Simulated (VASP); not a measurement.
All values below come from PBE GGA, VASP's PBE PAW potentials (set 64) (plane waves; VASP).

VASP ran on this input.

KPOINTS:
```
Automatic mesh
0
Gamma
9 9 5
0 0 0
```

### INCAR
```
ALGO = Normal
EDIFF = 1E-6
ENCUT = 400
GGA = PE
ISIF = 2
ISMEAR = 0
LASPH = .TRUE.
LCHARG = .FALSE.
LMAXMIX = 4
LREAL = .FALSE.
LWAVE = .FALSE.
NELECT = 23.9
NELM = 100
PREC = Accurate
SIGMA = 0.05
SYSTEM = TiSe2
```

### POSCAR
```
TiSe2
12.020
  0.1472545757  -0.2550524126   0.0000000000
  0.1472545757   0.2550524126   0.0000000000
  0.0000000000   0.0000000000   0.5000000000
Ti Se
1 2
direct
  0.0000000000   0.0000000000   0.0000000000
  0.3333330000   0.6666670000   0.2550000000
  0.6666670000   0.3333330000   0.7450000000
```

POTCAR, in this order: Ti_sv Se (PBE.64 set). Program: vasp_std.

Output

**OSZICAR**
```
       N       E                     dE             d eps       ncg     rms          rms(c)
DAV:   1     0.171573111052E+03    0.17157E+03   -0.96273E+03  1600   0.115E+03
DAV:   2    -0.635582051183E+01   -0.17793E+03   -0.17600E+03  1824   0.331E+02
DAV:   3    -0.213279121550E+02   -0.14972E+02   -0.14604E+02  2456   0.911E+01
DAV:   4    -0.216960068388E+02   -0.36809E+00   -0.36754E+00  1968   0.145E+01
DAV:   5    -0.217141472630E+02   -0.18140E-01   -0.18140E-01  2496   0.250E+00    0.124E+01
DAV:   6    -0.202031787159E+02    0.15110E+01   -0.45332E+01  2136   0.486E+01    0.112E+01
DAV:   7    -0.189647148560E+02    0.12385E+01   -0.29167E+01  2248   0.349E+01    0.488E+00
DAV:   8    -0.186940495531E+02    0.27067E+00   -0.42349E+00  1992   0.152E+01    0.210E+00
DAV:   9    -0.186433268451E+02    0.50723E-01   -0.46634E-01  2008   0.508E+00    0.415E-01
DAV:  10    -0.186453322803E+02   -0.20054E-02   -0.19857E-02  1880   0.117E+00    0.247E-01
DAV:  11    -0.186454941420E+02   -0.16186E-03   -0.23323E-02  2424   0.955E-01    0.210E-01
DAV:  12    -0.186446973056E+02    0.79684E-03   -0.47138E-03  2208   0.440E-01    0.416E-02
DAV:  13    -0.186447110431E+02   -0.13738E-04   -0.60750E-05  1760   0.661E-02    0.261E-02
DAV:  14    -0.186446970324E+02    0.14011E-04   -0.76598E-05  2456   0.508E-02    0.570E-03
DAV:  15    -0.186446972943E+02   -0.26190E-06   -0.19931E-06  1536   0.971E-03
   1 F= -.18644697E+02 E0= -.18644247E+02  d E =-.900978E-03
```

File OUTCAR:
```
------------------------ aborting loop because EDIFF is reached ----------------------------------------
  FORCE on cell =-STRESS in cart. coord.  units (eV):
  Direction    XX          YY          ZZ          XY          YZ          ZX
  --------------------------------------------------------------------------------------
  Total       -0.5797721     -0.5797721     -0.3314302      0.0000000      0.0000000      0.0000000
  in kB      -14.2415167    -14.2415174     -8.1412485      0.0000000      0.0000000      0.0000000
  external PRESSURE =     -12.2080942 kB  Pullay stress =       0.0000000 kB
  volume of cell :       65.22
      direct lattice vectors                 reciprocal lattice vectors
     1.770000000 -3.065730000  0.000000000     0.282485876 -0.163093293  0.000000000
     1.770000000  3.065730000  0.000000000     0.282485876  0.163093293  0.000000000
     0.000000000  0.000000000  6.010000000     0.000000000  0.000000000  0.166389351
  FREE ENERGIE OF THE ION-ELECTRON SYSTEM (eV)
  ---------------------------------------------------
  free  energy   TOTEN  =       -18.6446972943 eV

  energy  without entropy=      -18.6437963163  energy(sigma->0) =      -18.64424681
```
(Selected blocks of OUTCAR.)

The cell is charged, with a uniform compensating background.

The compound is TiSe2 in the 1T layered structure. The cell was not relaxed at this level. The run is one of a series of settings (ISMEAR = 0, NELECT = 23.9, SIGMA = 0.05 against the base run), some of them coarse on purpose.
